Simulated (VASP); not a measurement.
```
Al2Pt
1.0
    0.00000     2.93666     2.93666
    2.93666     0.00000     2.93666
    2.93666     2.93666     0.00000
Al Pt
2 1
Direct
  0.25000   0.25000   0.25000
  0.75000   0.75000   0.75000
  0.00000   0.00000   0.00000
```

The numbers are results of PBE GGA, VASP's PBE PAW potentials (set 64) (plane waves; VASP), not measurements. Numerical set-up: 500 eV cut-off, 9×9×9 Γ-centred mesh, first-order Methfessel-Paxton smearing of 0.10 eV, potentials Al Pt.

Energy and stress use the plane-wave basis of the starting cell. That cell is already compressed: its computed pressure is about 5 GPa, not zero.

Task: The ions, cell shape and volume at an external pressure of 10.0 GPa are relaxed. Give the cell that the relaxation ends in.

Result: 
```
Al2Pt
1.0
    0.00000     2.90687     2.90687
    2.90687     0.00000     2.90687
    2.90687     2.90687     0.00000
Al Pt
2 1
Direct
  0.25000   0.25000   0.25000
  0.75000   0.75000   0.75000
  0.00000   0.00000   0.00000
```
Space group Fm-3m (225), at a tolerance of 0.03 Å.

Task: How do energy and volume change from the first to the last step?

Result: The energy (σ→0) changes by +23.5 meV/atom and the volume by -3.0 %, in 3 ionic steps.

The compound is PtAl2 in the fluorite structure. This run relaxes it under an external pressure of 10 GPa. Symmetry was kept, so distortions that lower it aren't found.
